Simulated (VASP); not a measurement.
All values below come from PBE GGA, VASP's PBE PAW potentials (set 64) (plane waves; VASP).

Input for VASP

INCAR:
```
# general
SYSTEM   = MgSe
PREC     = Accurate
ENCUT    = 400   # plane-wave cut-off (eV)
LREAL    = .False.
LASPH    = .True.

# electronic loop
EDIFF    = 1E-8
NELM     = 100
ALGO     = Normal
LMAXMIX  = 4   # l cut-off of mixed one-centre charges

# smearing
ISMEAR   = 0
SIGMA    = 0.01

# functional
GGA      = PE   # PBE

# output
LWAVE    = .False.
LCHARG   = .False.

# other
LEPSILON = .True.
```

KPOINTS:
```
K-points
0
Gamma
 8 8 8
0 0 0
```

### POSCAR
```
MgSe
3.891680
  0.0000000000   0.7071066962   0.7071066962
  0.7071066962   0.0000000000   0.7071066962
  0.7071066962   0.7071066962   0.0000000000
Mg Se
1 1
direct
  0.0000000000   0.0000000000   0.0000000000
  0.5000000000   0.5000000000   0.5000000000
```

POTCAR, in this order: Mg Se (PBE.64 set). Program: vasp_std.

What VASP printed:

**OSZICAR**
```
...
RMM:   2    -0.364203844476E+02    0.53448E+01   -0.23226E+00   775   0.107E+01
RMM:   3    -0.364386129527E+02   -0.18229E-01   -0.21445E-02   787   0.959E-01
RMM:   4    -0.364388118533E+02   -0.19890E-03   -0.60079E-04   841   0.138E-01
RMM:   5    -0.364388201514E+02   -0.82981E-05   -0.11486E-05   814   0.196E-02
RMM:   6    -0.364388203090E+02   -0.15761E-06   -0.59391E-07   826   0.328E-03
RMM:   7    -0.364388203058E+02    0.31503E-08    0.11901E-07   754   0.549E-04
RMM:   8    -0.364388203638E+02   -0.57987E-07    0.14907E-06   572   0.108E-04
RMM:   9    -0.364388203778E+02   -0.13976E-07   -0.27300E-11   498   0.465E-05
RMM:  10    -0.364388203778E+02    0.96634E-12   -0.86910E-13   420   0.384E-05
 Linear response G [H, r] |phi>, progress :
  Direction:   3
       N       E                     dE             d eps       ncg     rms
RMM:   1    -0.284243105540E+02   -0.28424E+02    0.13937E+02   990   0.542E+01
RMM:   2    -0.258119876447E+02    0.26123E+01   -0.19095E+00   743   0.920E+00
RMM:   3    -0.258207948304E+02   -0.88072E-02   -0.17349E-02   757   0.818E-01
RMM:   4    -0.258208836787E+02   -0.88848E-04   -0.43957E-04   782   0.114E-01
RMM:   5    -0.258208895618E+02   -0.58830E-05   -0.82399E-06   778   0.154E-02
RMM:   6    -0.258208897048E+02   -0.14305E-06   -0.47334E-07   754   0.256E-03
RMM:   7    -0.258208897103E+02   -0.54966E-08   -0.24503E-07   633   0.439E-04
RMM:   8    -0.258208897075E+02    0.27671E-08   -0.97180E-07   510   0.967E-05
RMM:   9    -0.258208897074E+02    0.93134E-10   -0.42982E-11   459   0.451E-05
 Linear response to external field (no local field effect), progress :
  Direction:   1
       N       E                     dE             d eps       ncg     rms          rms(c)
RMM:   1    -0.854825014899E+00   -0.85483E+00   -0.34386E+00   969   0.382E+00
RMM:   2    -0.865832864906E+00   -0.11008E-01   -0.92926E-03   758   0.570E-01
RMM:   3    -0.865888268951E+00   -0.55404E-04   -0.93077E-05   776   0.461E-02
RMM:   4    -0.865889072012E+00   -0.80306E-06   -0.90383E-07   790   0.491E-03
RMM:   5    -0.865889077895E+00   -0.58831E-08   -0.14503E-08   674   0.606E-04
 Linear response to external field (no local field effect), progress :
  Direction:   2
       N       E                     dE             d eps       ncg     rms          rms(c)
RMM:   1    -0.864732351471E+00   -0.86473E+00   -0.34752E+00   964   0.378E+00
RMM:   2    -0.874746693858E+00   -0.10014E-01   -0.99689E-03   760   0.593E-01
RMM:   3    -0.874801477840E+00   -0.54784E-04   -0.90052E-05   785   0.472E-02
RMM:   4    -0.874802163211E+00   -0.68537E-06   -0.92305E-07   785   0.502E-03
RMM:   5    -0.874802167889E+00   -0.46784E-08   -0.19517E-08   687   0.648E-04
 Linear response to external field (no local field effect), progress :
  Direction:   3
       N       E                     dE             d eps       ncg     rms          rms(c)
RMM:   1    -0.414383787386E+00   -0.41438E+00   -0.13546E+00   943   0.283E+00
RMM:   2    -0.420033159713E+00   -0.56494E-02   -0.62206E-03   738   0.445E-01
RMM:   3    -0.420053145497E+00   -0.19986E-04   -0.80914E-05   756   0.388E-02
RMM:   4    -0.420053235409E+00   -0.89911E-07   -0.74931E-07   764   0.410E-03
RMM:   5    -0.420053233418E+00    0.19905E-08   -0.18243E-08   645   0.503E-04
 Linear response to external field, progress :
  Direction:   1
       N       E                     dE             d eps       ncg     rms          rms(c)
RMM:   1    -0.711801213521E+00   -0.71180E+00   -0.27610E+00  1916   0.346E+00
RMM:   2    -0.720204016069E+00   -0.84028E-02   -0.83876E-03  1515   0.524E-01    0.136E+00
RMM:   3    -0.680127880601E+00    0.40076E-01   -0.45371E-02  1451   0.118E+00    0.731E-01
RMM:   4    -0.710630897760E+00   -0.30503E-01   -0.38246E-02  1464   0.115E+00    0.181E-01
RMM:   5    -0.730945842170E+00   -0.20315E-01   -0.11104E-03  1486   0.272E-01    0.333E-02
RMM:   6    -0.730771325977E+00    0.17452E-03   -0.14802E-05  1564   0.255E-02    0.235E-02
RMM:   7    -0.731465131852E+00   -0.69381E-03   -0.10361E-05  1511   0.263E-02    0.257E-03
RMM:   8    -0.731517493426E+00   -0.52362E-04   -0.32373E-07  1610   0.294E-03    0.776E-04
RMM:   9    -0.731537484380E+00   -0.19991E-04   -0.81979E-08  1559   0.149E-03    0.228E-04
RMM:  10    -0.731534464399E+00    0.30200E-05   -0.58387E-08  1424   0.288E-04    0.950E-05
RMM:  11    -0.731533127926E+00    0.13365E-05   -0.19518E-08  1099   0.782E-05    0.131E-05
RMM:  12    -0.731533353713E+00   -0.22579E-06    0.15029E-12   481   0.442E-05    0.652E-06
 Linear response to external field, progress :
  Direction:   2
       N       E                     dE             d eps       ncg     rms          rms(c)
RMM:   1    -0.711637501749E+00   -0.71164E+00   -0.27594E+00  1932   0.349E+00
RMM:   2    -0.720206281706E+00   -0.85688E-02   -0.84665E-03  1521   0.535E-01    0.136E+00
RMM:   3    -0.680126573815E+00    0.40080E-01   -0.45335E-02  1456   0.119E+00    0.731E-01
RMM:   4    -0.710636415798E+00   -0.30510E-01   -0.38274E-02  1468   0.115E+00    0.181E-01
RMM:   5    -0.730935532673E+00   -0.20299E-01   -0.11086E-03  1495   0.272E-01    0.330E-02
RMM:   6    -0.730768515442E+00    0.16702E-03   -0.15239E-05  1566   0.258E-02    0.232E-02
RMM:   7    -0.731465704111E+00   -0.69719E-03   -0.10125E-05  1523   0.261E-02    0.251E-03
RMM:   8    -0.731518505945E+00   -0.52802E-04   -0.31609E-07  1609   0.294E-03    0.797E-04
RMM:   9    -0.731537412252E+00   -0.18906E-04   -0.15886E-08  1556   0.149E-03    0.223E-04
RMM:  10    -0.731534485422E+00    0.29268E-05    0.16886E-09  1424   0.280E-04    0.970E-05
RMM:  11    -0.731533120527E+00    0.13649E-05    0.10767E-10  1090   0.775E-05    0.125E-05
RMM:  12    -0.731533345422E+00   -0.22489E-06   -0.11990E-12   508   0.445E-05    0.638E-06
 Linear response to external field, progress :
  Direction:   3
       N       E                     dE             d eps       ncg     rms          rms(c)
RMM:   1    -0.710502433547E+00   -0.71050E+00   -0.27480E+00  1930   0.349E+00
RMM:   2    -0.720201156648E+00   -0.96987E-02   -0.86154E-03  1521   0.537E-01    0.136E+00
RMM:   3    -0.680122948733E+00    0.40078E-01   -0.45398E-02  1456   0.119E+00    0.731E-01
RMM:   4    -0.710625782094E+00   -0.30503E-01   -0.38249E-02  1470   0.115E+00    0.181E-01
RMM:   5    -0.730942554410E+00   -0.20317E-01   -0.11062E-03  1493   0.272E-01    0.331E-02
RMM:   6    -0.730770579244E+00    0.17198E-03   -0.14912E-05  1570   0.256E-02    0.233E-02
RMM:   7    -0.731465764555E+00   -0.69519E-03   -0.10139E-05  1517   0.261E-02    0.253E-03
RMM:   8    -0.731517996610E+00   -0.52232E-04   -0.31341E-07  1607   0.294E-03    0.784E-04
RMM:   9    -0.731537522227E+00   -0.19526E-04   -0.10811E-08  1557   0.149E-03    0.228E-04
RMM:  10    -0.731534472341E+00    0.30499E-05    0.73847E-08  1425   0.281E-04    0.966E-05
RMM:  11    -0.731533112907E+00    0.13594E-05    0.22493E-09  1100   0.776E-05    0.127E-05
RMM:  12    -0.731533335361E+00   -0.22245E-06   -0.67247E-13   499   0.445E-05    0.652E-06
```

**OUTCAR**
```
------------------------ aborting loop because EDIFF is reached ----------------------------------------

 HEAD OF MICROSCOPIC STATIC DIELECTRIC TENSOR (INDEPENDENT PARTICLE, excluding Hartree and local field effects)
 ------------------------------------------------------
           7.254347    -0.000000     0.000000
           0.000000     7.254347    -0.000000
           0.000000    -0.000000     7.254347
 ------------------------------------------------------

 MACROSCOPIC STATIC DIELECTRIC TENSOR (including local field effects in DFT)
 ------------------------------------------------------
           6.699056     0.000000     0.000000
          -0.000000     6.699056     0.000000
          -0.000000    -0.000000     6.699056
 ------------------------------------------------------

 PIEZOELECTRIC TENSOR (including local field effects)  for field in x, y, z        (e  Angst)
          XX          YY          ZZ          XY          YZ          ZX
  --------------------------------------------------------------------------------
  x     0.00000     0.00000     0.00000     0.00000     0.00000     0.00000
  y     0.00000     0.00000     0.00000     0.00000     0.00000     0.00000
  z     0.00000     0.00000     0.00000     0.00000     0.00000     0.00000

 PIEZOELECTRIC TENSOR (including local field effects)  for field in x, y, z        (C/m^2)
          XX          YY          ZZ          XY          YZ          ZX
  --------------------------------------------------------------------------------
  x     0.00000     0.00000     0.00000     0.00000     0.00000     0.00000
  y     0.00000     0.00000     0.00000     0.00000     0.00000     0.00000
  z     0.00000     0.00000     0.00000     0.00000     0.00000     0.00000

 BORN EFFECTIVE CHARGES (including local field effects) (in |e|, cummulative output)
 ---------------------------------------------------------------------------------
 ion    1
    1     2.47971     0.00000    -0.00000
    2     0.00000     2.47971     0.00000
    3     0.00000     0.00000     2.47971
 ion    2
    1    -2.47971    -0.00000     0.00000
    2    -0.00000    -2.47971    -0.00000
    3    -0.00000    -0.00000    -2.47971
```
(Selected blocks of OUTCAR.)

OUTCAR:
```
 val. band max:        2.9881775562   @ k =   0.0000   0.0000   0.0000

 cond. band min:       4.7414709340   @ k =   0.5000   0.5000   0.0000


 Fermi energy:         3.0288952087

 k-point     1 :       0.0000    0.0000    0.0000
  band No.  band energies     occupation
      1      -9.7990      2.00000
      2       2.9882      2.00000
      3       2.9882      2.00000
      4       2.9882      2.00000
      5       5.3949      0.00000
      6      10.4093      0.00000
      7      10.4093      0.00000
      8      10.4093      0.00000

 k-point     2 :       0.1250    0.0000    0.0000
  band No.  band energies     occupation
      1      -9.6729      2.00000
      2       1.7881      2.00000
      3       2.8933      2.00000
      4       2.8933      2.00000
      5       6.3712      0.00000
      6      10.0758      0.00000
      7      10.6171      0.00000
      8      10.6171      0.00000

 k-point     3 :       0.2500    0.0000    0.0000
  band No.  band energies     occupation
      1      -9.3361      2.00000
      2       0.0483      2.00000
      3       2.6873      2.00000
      4       2.6873      2.00000
      5       7.0119      0.00000
      6      10.0168      0.00000
      7      10.0168      0.00000
      8      10.6052      0.00000

 k-point     4 :       0.3750    0.0000    0.0000
  band No.  band energies     occupation
      1      -8.9368      2.00000
      2      -1.2905      2.00000
      3       2.5067      2.00000
      4       2.5067      2.00000
      5       6.8806      0.00000
      6       9.3030      0.00000
      7       9.3030      0.00000
      8      11.4373      0.00000

 k-point     5 :       0.5000    0.0000    0.0000
  band No.  band energies     occupation
      1      -8.7449      2.00000
      2      -1.8076      2.00000
      3       2.4380      2.00000
      4       2.4380      2.00000
      5       6.7795      0.00000
      6       9.0502      0.00000
      7       9.0502      0.00000
...
```

The dielectric response may not be converged in the k-mesh; for small gaps it tends to come out too large.

The compound is MgSe in the rock salt structure. It was relaxed first.
